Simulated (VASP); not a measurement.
These are r2SCAN meta-GGA, VASP's PBE PAW potentials (set 64) (plane waves; VASP) values and carry that method's errors.

A VASP calculation is set up with these files.

### INCAR
```
SYSTEM=Na2S
PREC=Accurate; ENCUT=520; LREAL=.FALSE.
LASPH=.TRUE.
EDIFF=1E-6; NELM=100; ALGO=Normal
LMIXTAU=.TRUE.
ISMEAR=0; SIGMA=0.05
METAGGA=R2SCAN
IBRION=2; NSW=60; ISIF=3
EDIFFG=-0.02
LWAVE=.FALSE.; LCHARG=.FALSE.
```

File KPOINTS:
```
Automatic mesh
0
Gamma
5 5 5
0 0 0
```

File POSCAR:
```
Na2S
1
    0.0000000000     3.2613232811     3.2613232811
    3.2613232811    -0.0000000000     3.2613232811
    3.2613232811     3.2613232811     0.0000000000
Na S
2 1
Direct
  0.2500000000   0.2500000000   0.2500000000
  0.7500000000   0.7500000000   0.7500000000
  1.0000000000   1.0000000000   1.0000000000
```

POTCAR, in this order: Na_pv S (PBE.64 set). Program: vasp_std.

The resulting files:

OSZICAR:
```
       N       E                     dE             d eps       ncg     rms          rms(c)
DAV:   1     0.140371589059E+03    0.14037E+03   -0.10887E+04   280   0.154E+03
DAV:   2    -0.807260171918E+01   -0.14844E+03   -0.14669E+03   292   0.394E+02
DAV:   3    -0.214621156738E+02   -0.13390E+02   -0.12726E+02   388   0.106E+02
DAV:   4    -0.217108282999E+02   -0.24871E+00   -0.24856E+00   322   0.159E+01
DAV:   5    -0.217159076583E+02   -0.50794E-02   -0.50787E-02   384   0.235E+00    0.377E+00
DAV:   6    -0.190126113097E+02    0.27033E+01   -0.21539E+00   316   0.139E+01    0.398E+00
DAV:   7    -0.185662998590E+02    0.44631E+00   -0.29883E-01   286   0.774E+00    0.200E+00
DAV:   8    -0.197280915681E+02   -0.11618E+01   -0.86461E-01   280   0.617E+00    0.108E+00
DAV:   9    -0.189250216669E+02    0.80307E+00   -0.37356E-01   286   0.620E+00    0.637E-01
DAV:  10    -0.187674637742E+02    0.15756E+00   -0.23284E-01   280   0.667E+00    0.241E-01
DAV:  11    -0.189159553937E+02   -0.14849E+00   -0.16283E-01   280   0.534E+00    0.288E-01
DAV:  12    -0.189284964724E+02   -0.12541E-01   -0.47442E-03   316   0.950E-01    0.234E-01
DAV:  13    -0.189581339224E+02   -0.29637E-01   -0.58313E-02   280   0.291E+00    0.235E-01
DAV:  14    -0.189558225377E+02    0.23114E-02   -0.14363E-03   304   0.387E-01    0.306E-01
DAV:  15    -0.189538745651E+02    0.19480E-02   -0.33097E-04   280   0.214E-01    0.323E-01
DAV:  16    -0.189597749439E+02   -0.59004E-02   -0.15308E-02   280   0.150E+00    0.105E-01
DAV:  17    -0.189648407581E+02   -0.50658E-02   -0.35024E-03   280   0.699E-01    0.121E-01
DAV:  18    -0.189645680123E+02    0.27275E-03   -0.38481E-04   280   0.264E-01    0.186E-01
DAV:  19    -0.189649635856E+02   -0.39557E-03   -0.16359E-04   292   0.202E-01    0.211E-01
DAV:  20    -0.189653037568E+02   -0.34017E-03   -0.15066E-04   280   0.140E-01    0.119E-01
DAV:  21    -0.189653120427E+02   -0.82858E-05   -0.45522E-05   280   0.456E-02    0.575E-02
DAV:  22    -0.189652971311E+02    0.14912E-04   -0.64927E-06   292   0.305E-02    0.463E-02
DAV:  23    -0.189652700490E+02    0.27082E-04   -0.13819E-05   280   0.368E-02    0.222E-02
DAV:  24    -0.189652737818E+02   -0.37329E-05   -0.13759E-05   280   0.295E-02    0.242E-03
DAV:  25    -0.189652739996E+02   -0.21778E-06   -0.18382E-06   276   0.150E-02
   1 F= -.18965274E+02 E0= -.18965274E+02  d E =-.189653E+02
       N       E                     dE             d eps       ncg     rms          rms(c)
DAV:   1    -0.189688047819E+02   -0.35310E-02   -0.86555E-02   340   0.531E+00    0.389E-01
DAV:   2    -0.189663712950E+02    0.24335E-02   -0.33868E-03   334   0.785E-01    0.185E-01
DAV:   3    -0.189658125475E+02    0.55875E-03   -0.11071E-03   340   0.458E-01    0.801E-02
DAV:   4    -0.189657892903E+02    0.23257E-04   -0.17952E-04   280   0.142E-01    0.480E-02
DAV:   5    -0.189656661749E+02    0.12312E-03   -0.25197E-04   280   0.186E-01    0.303E-02
DAV:   6    -0.189658420944E+02   -0.17592E-03   -0.15063E-04   280   0.132E-01    0.521E-03
DAV:   7    -0.189658505482E+02   -0.84538E-05   -0.41438E-06   280   0.223E-02    0.275E-03
DAV:   8    -0.189658500741E+02    0.47409E-06   -0.69575E-08   140   0.405E-03
   2 F= -.18965850E+02 E0= -.18965850E+02  d E =-.576075E-03
```

File OUTCAR:
```
------------------------ aborting loop because EDIFF is reached ----------------------------------------
  FORCE on cell =-STRESS in cart. coord.  units (eV):
  Direction    XX          YY          ZZ          XY          YZ          ZX
  --------------------------------------------------------------------------------------
  Total       -0.0369403     -0.0369403     -0.0369403      0.0000000      0.0000000     -0.0000000
  in kB       -0.8578165     -0.8578165     -0.8578165      0.0000000      0.0000000     -0.0000000
  external PRESSURE =      -0.8578165 kB  Pullay stress =       0.0000000 kB
  volume of cell :       68.99
      direct lattice vectors                 reciprocal lattice vectors
    -0.000000000  3.255334394  3.255334394    -0.153594052  0.153594052  0.153594052
     3.255334394  0.000000000  3.255334394     0.153594052 -0.153594052  0.153594052
     3.255334394  3.255334394 -0.000000000     0.153594052  0.153594052 -0.153594052
 POSITION                                       TOTAL-FORCE (eV/Angst)
 -----------------------------------------------------------------------------------
      1.62767      1.62767      1.62767        -0.000000      0.000000     -0.000000
      4.88300      4.88300      4.88300         0.000000      0.000000      0.000000
      3.25533      3.25533      6.51067        -0.000000     -0.000000      0.000000
 -----------------------------------------------------------------------------------
    total drift:                                0.000000      0.000000      0.000000
  FREE ENERGIE OF THE ION-ELECTRON SYSTEM (eV)
  ---------------------------------------------------
  free  energy   TOTEN  =       -18.9658500741 eV

  energy  without entropy=      -18.9658500741  energy(sigma->0) =      -18.96585007

 reached required accuracy - stopping structural energy minimisation
```
(Selected blocks of OUTCAR.)

### CONTCAR
```
Na2S
   1.00000000000000
    -0.0000000000000000    3.2553343936157888    3.2553343936157888
     3.2553343936157888    0.0000000000000000    3.2553343936157888
     3.2553343936157888    3.2553343936157888   -0.0000000000000000
  Na              S
     2     1
Direct
     0.2500000000000000    0.2500000000000000    0.2500000000000000
     0.7500000000000000    0.7500000000000000    0.7500000000000000
     1.0000000000000000    1.0000000000000000    0.0000000000000000
```

The compound is Na2S in the antifluorite structure. This run relaxes it. Symmetry was kept, so distortions that lower it aren't found. The start is the result of an earlier pass.
